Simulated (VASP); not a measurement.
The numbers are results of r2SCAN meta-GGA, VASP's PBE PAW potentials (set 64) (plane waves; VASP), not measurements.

A VASP calculation is set up with these files.

POSCAR:
```
Al
1
   -0.0000000000     1.9958019488     1.9958019488
    1.9958019488     0.0000000000     1.9958019488
    1.9958019488     1.9958019488     0.0000000000
Al
1
Direct
  1.0000000000   0.0000000000   1.0000000000
```

INCAR:
```
ALGO  =  Normal
EDIFF  =  1E-6
EDIFFG  =  -0.02
ENCUT  =  500
IBRION  =  2
ISIF  =  3
ISMEAR  =  1
LASPH  =  .TRUE.
LCHARG  =  .FALSE.
LMIXTAU  =  .TRUE.
LREAL  =  .FALSE.
LWAVE  =  .FALSE.
METAGGA  =  R2SCAN
NELM  =  100
NSW  =  40
PREC  =  Accurate
SIGMA  =  0.1
SYSTEM  =  Al
```

### KPOINTS
```
Automatic mesh
0
Gamma
16 16 16
0 0 0
```

POTCAR, in this order: Al (PBE.64 set). Program: vasp_std.

Output

File OSZICAR:
```
       N       E                     dE             d eps       ncg     rms          rms(c)
DAV:   1    -0.491738307474E+01   -0.49174E+01   -0.87207E+02  1505   0.327E+02
DAV:   2    -0.690454568169E+01   -0.19872E+01   -0.18726E+01  1880   0.314E+01
DAV:   3    -0.692039876774E+01   -0.15853E-01   -0.15848E-01  1980   0.339E+00
DAV:   4    -0.692045265577E+01   -0.53888E-04   -0.53887E-04  1870   0.194E-01
DAV:   5    -0.692045309160E+01   -0.43583E-06   -0.43628E-06  2005   0.147E-02    0.306E+00
DAV:   6    -0.672944174715E+01    0.19101E+00   -0.10146E-01  2000   0.223E+00    0.191E+00
DAV:   7    -0.701726694071E+01   -0.28783E+00   -0.74547E-02  1740   0.198E+00    0.702E-01
DAV:   8    -0.668448125756E+01    0.33279E+00   -0.10193E-01  1755   0.227E+00    0.229E-01
DAV:   9    -0.674309446010E+01   -0.58613E-01   -0.41369E-02  1495   0.118E+00    0.107E-01
DAV:  10    -0.674450545255E+01   -0.14110E-02   -0.15789E-03  2045   0.335E-01    0.179E-01
DAV:  11    -0.674554304445E+01   -0.10376E-02   -0.16637E-04  1905   0.108E-01    0.142E-01
DAV:  12    -0.674366677807E+01    0.18763E-02   -0.49654E-04  1705   0.161E-01    0.540E-02
DAV:  13    -0.674366791368E+01   -0.11356E-05   -0.36501E-05  1975   0.598E-02    0.456E-02
DAV:  14    -0.674368257549E+01   -0.14662E-04   -0.42806E-06  1515   0.250E-02    0.500E-02
DAV:  15    -0.674367344324E+01    0.91323E-05   -0.11732E-05  1530   0.333E-02    0.622E-02
DAV:  16    -0.674366793961E+01    0.55036E-05   -0.13281E-05  1835   0.371E-02    0.642E-02
DAV:  17    -0.674366902384E+01   -0.10842E-05   -0.50681E-07  1145   0.840E-03    0.426E-02
DAV:  18    -0.674367366345E+01   -0.46396E-05   -0.12076E-06  1465   0.144E-02    0.217E-03
DAV:  19    -0.674367332990E+01    0.33355E-06   -0.20773E-07   745   0.651E-03
   1 F= -.67436733E+01 E0= -.67437366E+01  d E =-.674367E+01
```

**OUTCAR**
```
------------------------ aborting loop because EDIFF is reached ----------------------------------------
  FORCE on cell =-STRESS in cart. coord.  units (eV):
  Direction    XX          YY          ZZ          XY          YZ          ZX
  --------------------------------------------------------------------------------------
  Total       -0.0180300     -0.0180300     -0.0180300      0.0000000     -0.0000000      0.0000000
  in kB       -1.8168711     -1.8168711     -1.8168711      0.0000000     -0.0000000      0.0000000
  external PRESSURE =      -1.8168711 kB  Pullay stress =       0.0000000 kB
  volume of cell :       15.90
      direct lattice vectors                 reciprocal lattice vectors
     0.000000000  1.995801949  1.995801949    -0.250525860  0.250525860  0.250525860
     1.995801949  0.000000000  1.995801949     0.250525860 -0.250525860  0.250525860
     1.995801949  1.995801949  0.000000000     0.250525860  0.250525860 -0.250525860
 POSITION                                       TOTAL-FORCE (eV/Angst)
 -----------------------------------------------------------------------------------
      0.00000      0.00000      0.00000        -0.000000     -0.000000     -0.000000
 -----------------------------------------------------------------------------------
    total drift:                                0.000000     -0.000000     -0.000000
  FREE ENERGIE OF THE ION-ELECTRON SYSTEM (eV)
  ---------------------------------------------------
  free  energy   TOTEN  =        -6.7436733299 eV

  energy  without entropy=       -6.7438630466  energy(sigma->0) =       -6.74373657

 reached required accuracy - stopping structural energy minimisation
```
(Selected blocks of OUTCAR.)

File OUTCAR:
```
 val. band max:        8.4191188743   @ k =  -0.3125   0.4375   0.1250

 cond. band min:       8.5455112408   @ k =   0.5000   0.2500   0.1250


 Fermi energy:         8.4332290944

 k-point     1 :       0.0000    0.0000    0.0000
  band No.  band energies     occupation
      1      -3.6959      2.00000
      2      21.9430      0.00000
      3      21.9430      0.00000
      4      21.9430      0.00000
      5      24.1477      0.00000

 k-point     2 :       0.0625    0.0000    0.0000
  band No.  band energies     occupation
      1      -3.5803      2.00000
      2      20.1262      0.00000
      3      21.6312      0.00000
      4      21.6312      0.00000
      5      24.6233      0.00000

 k-point     3 :       0.1250    0.0000    0.0000
  band No.  band energies     occupation
      1      -3.2340      2.00000
      2      17.4216      0.00000
      3      21.0892      0.00000
      4      21.0892      0.00000
      5      24.5259      0.00000

 k-point     4 :       0.1875    0.0000    0.0000
  band No.  band energies     occupation
      1      -2.6588      2.00000
      2      14.7235      0.00000
      3      20.6233      0.00000
      4      20.6233      0.00000
      5      24.2749      0.00000

 k-point     5 :       0.2500    0.0000    0.0000
  band No.  band energies     occupation
      1      -1.8575      2.00000
      2      12.1451      0.00000
      3      20.3100      0.00000
      4      20.3100      0.00000
      5      24.0739      0.00000

 k-point     6 :       0.3125    0.0000    0.0000
  band No.  band energies     occupation
      1      -0.8340      2.00000
      2       9.7240     -0.00000
      3      20.1709      0.00000
      4      20.1709      0.00000
      5      23.3562      0.00000

 k-point     7 :       0.3750    0.0000    0.0000
  band No.  band energies     occupation
      1       0.4060      2.00000
      2       7.4798      2.00000
      3      20.2118      0.00000
...
```

The crystal is Al in the fcc structure. It was relaxed first. Al is a metal: the printed valence band maximum and conduction band minimum are only the levels nearest the Fermi energy on this finite k-mesh, and the space between them is no real band gap.
